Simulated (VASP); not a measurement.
Computed with PBEsol GGA, VASP's PBE PAW potentials (set 64) (plane waves; VASP 6.6.1).

VASP ran on this input.

POSCAR:
```
PbTe
1
    0.0000000000     3.0578681936     3.0578681936
    3.0578681936     0.0000000000     3.0578681936
    3.0578681936     3.0578681936     0.0000000000
Te Pb
1 1
Direct
  0.5000000000   0.5000000000   0.5000000000
  0.0000000000   0.0000000000   0.0000000000
```

KPOINTS:
```
K-points
0
Gamma
 8 8 8
```

**INCAR**
```
# general
SYSTEM  = PbTe
PREC    = Accurate
ENCUT   = 500
LREAL   = .FALSE.
LASPH   = .TRUE.

# electronic loop
EDIFF   = 1E-6
NELM    = 100
ALGO    = Normal
LMAXMIX = 4

# smearing
ISMEAR  = 0
SIGMA   = 0.05

# functional
GGA     = PS

# ions
IBRION  = 2
NSW     = 40
ISIF    = 3
EDIFFG  = -0.02
PSTRESS = 200

# output
LWAVE   = .FALSE.
LCHARG  = .FALSE.
```

POTCAR, in this order: Te Pb_d (PBE.64 set). Program: vasp_std.

Output

**OSZICAR**
```
       N       E                     dE             d eps       ncg     rms          rms(c)
DAV:   1     0.151033226037E+03    0.15103E+03   -0.91319E+03   812   0.137E+03
DAV:   2     0.254375121479E+01   -0.14849E+03   -0.14520E+03   860   0.345E+02
DAV:   3    -0.781141634966E+01   -0.10355E+02   -0.10054E+02  1058   0.969E+01
DAV:   4    -0.806215757944E+01   -0.25074E+00   -0.25057E+00   998   0.169E+01
DAV:   5    -0.807162218906E+01   -0.94646E-02   -0.94643E-02  1114   0.308E+00    0.521E+00
DAV:   6    -0.800185670526E+01    0.69765E-01   -0.14091E-01  1148   0.401E+00    0.327E+00
DAV:   7    -0.799570712680E+01    0.61496E-02   -0.65281E-02  1064   0.193E+00    0.786E-01
DAV:   8    -0.799490755110E+01    0.79958E-03   -0.91163E-03  1000   0.114E+00    0.204E-01
DAV:   9    -0.799497126271E+01   -0.63712E-04   -0.50435E-04  1042   0.276E-01    0.253E-02
DAV:  10    -0.799496810181E+01    0.31609E-05   -0.36349E-05  1048   0.710E-02    0.133E-02
DAV:  11    -0.799496915263E+01   -0.10508E-05   -0.13858E-05  1068   0.459E-02    0.133E-02
DAV:  12    -0.799496893089E+01    0.22173E-06   -0.90620E-07   538   0.111E-02
   1 F= -.85648981E+00 E0= -.85648866E+00  d E =-.856490E+00
       N       E                     dE             d eps       ncg     rms          rms(c)
DAV:   1    -0.204255045342E+02   -0.12431E+02   -0.34018E+02  1022   0.278E+02    0.273E+01
DAV:   2    -0.711579688517E+01    0.13310E+02   -0.36273E+01   962   0.191E+02    0.665E+00
DAV:   3    -0.580380977562E+01    0.13120E+01   -0.53038E+00  1048   0.437E+01    0.258E+00
DAV:   4    -0.579194516645E+01    0.11865E-01   -0.47281E-01  1012   0.686E+00    0.109E+00
DAV:   5    -0.580094172562E+01   -0.89966E-02   -0.17972E-02  1012   0.989E-01    0.116E+00
DAV:   6    -0.581097780018E+01   -0.10036E-01   -0.10443E-02  1236   0.195E+00    0.218E-01
DAV:   7    -0.581123610568E+01   -0.25831E-03   -0.95894E-04  1046   0.484E-01    0.248E-01
DAV:   8    -0.581120429502E+01    0.31811E-04   -0.34227E-04  1114   0.347E-01    0.487E-02
DAV:   9    -0.581119719450E+01    0.71005E-05   -0.34068E-05   932   0.101E-01    0.313E-02
DAV:  10    -0.581119527355E+01    0.19210E-05   -0.11034E-05   970   0.494E-02    0.497E-03
DAV:  11    -0.581119531459E+01   -0.41033E-07   -0.59843E-07   430   0.100E-02
   2 F= -.36161944E+00 E0= -.36095677E+00  d E =0.494870E+00
       N       E                     dE             d eps       ncg     rms          rms(c)
DAV:   1    -0.126686240584E+02   -0.68574E+01   -0.19839E+02  1016   0.347E+02    0.137E+01
DAV:   2    -0.849054459926E+01    0.41781E+01   -0.10985E+01   986   0.639E+01    0.496E+00
DAV:   3    -0.755869310344E+01    0.93185E+00   -0.42496E+00   998   0.375E+01    0.919E-01
DAV:   4    -0.755438722215E+01    0.43059E-02   -0.10666E-01   954   0.435E+00    0.953E-01
DAV:   5    -0.755188810345E+01    0.24991E-02   -0.10983E-02  1156   0.161E+00    0.676E-01
DAV:   6    -0.755053530207E+01    0.13528E-02   -0.30279E-03   836   0.770E-01    0.166E-01
DAV:   7    -0.755040288217E+01    0.13242E-03   -0.93781E-04  1070   0.627E-01    0.693E-02
DAV:   8    -0.755040733626E+01   -0.44541E-05   -0.29109E-05   946   0.539E-02    0.367E-02
DAV:   9    -0.755040166018E+01    0.56761E-05   -0.26607E-05   968   0.101E-01    0.191E-02
DAV:  10    -0.755040157184E+01    0.88333E-07   -0.12478E-06   540   0.111E-02
   3 F= -.10315080E+01 E0= -.10313987E+01  d E =-.175018E+00
       N       E                     dE             d eps       ncg     rms          rms(c)
DAV:   1    -0.752385717655E+01    0.26544E-01   -0.13093E-01  1010   0.720E+00    0.388E-01
DAV:   2    -0.752026830338E+01    0.35889E-02   -0.74846E-03   992   0.186E+00    0.128E-01
DAV:   3    -0.751965416826E+01    0.61414E-03   -0.24167E-03  1028   0.948E-01    0.214E-02
DAV:   4    -0.751965686955E+01   -0.27013E-05   -0.54018E-05   824   0.717E-02    0.225E-02
DAV:   5    -0.751966113012E+01   -0.42606E-05   -0.96602E-06  1106   0.344E-02    0.864E-03
DAV:   6    -0.751966167050E+01   -0.54039E-06   -0.73755E-07   490   0.134E-02
   4 F= -.10321498E+01 E0= -.10320714E+01  d E =-.175660E+00
```

### OUTCAR
```
------------------------ aborting loop because EDIFF is reached ----------------------------------------
  FORCE on cell =-STRESS in cart. coord.  units (eV):
  Direction    XX          YY          ZZ          XY          YZ          ZX
  --------------------------------------------------------------------------------------
  Total        6.4536107      6.4536107      6.4536107      0.0000000      0.0000000     -0.0000000
  in kB      198.9548794    198.9548794    198.9548794      0.0000000      0.0000000     -0.0000000
  external PRESSURE =      -1.0451206 kB  Pullay stress =     200.0000000 kB
  volume of cell :       51.97
      direct lattice vectors                 reciprocal lattice vectors
     0.000000000  2.961939968  2.961939968    -0.168808283  0.168808283  0.168808283
     2.961939968  0.000000000  2.961939968     0.168808283 -0.168808283  0.168808283
     2.961939968  2.961939968 -0.000000000     0.168808283  0.168808283 -0.168808283
  FREE ENERGIE OF THE ION-ELECTRON SYSTEM (eV)
  ---------------------------------------------------
  free  energy   TOTEN  =        -7.5196616705 eV

  energy  without entropy=       -7.5195049202  energy(sigma->0) =       -7.51958330
  enthalpy is  TOTEN    =        -1.0321498022 eV   P V=        6.4875118683

 reached required accuracy - stopping structural energy minimisation
```
(Selected blocks of OUTCAR.)

**CONTCAR**
```
PbTe
   1.00000000000000
     0.0000000000000000    2.9619399684166470    2.9619399684166470
     2.9619399684166470    0.0000000000000000    2.9619399684166470
     2.9619399684166470    2.9619399684166470   -0.0000000000000000
  Te              Pb
     1     1
Direct
     0.5000000000000000    0.5000000000000000    0.5000000000000000
     1.0000000000000000    0.0000000000000000    0.0000000000000000
```

Energy and stress use the plane-wave basis of the starting cell.

The compound is PbTe in the rock salt structure. This run relaxes it under an external pressure of 20 GPa, where the rock salt phase is hypothetical: real PbTe changes to other structures at lower pressures. Symmetry was kept, so distortions that lower it aren't found.
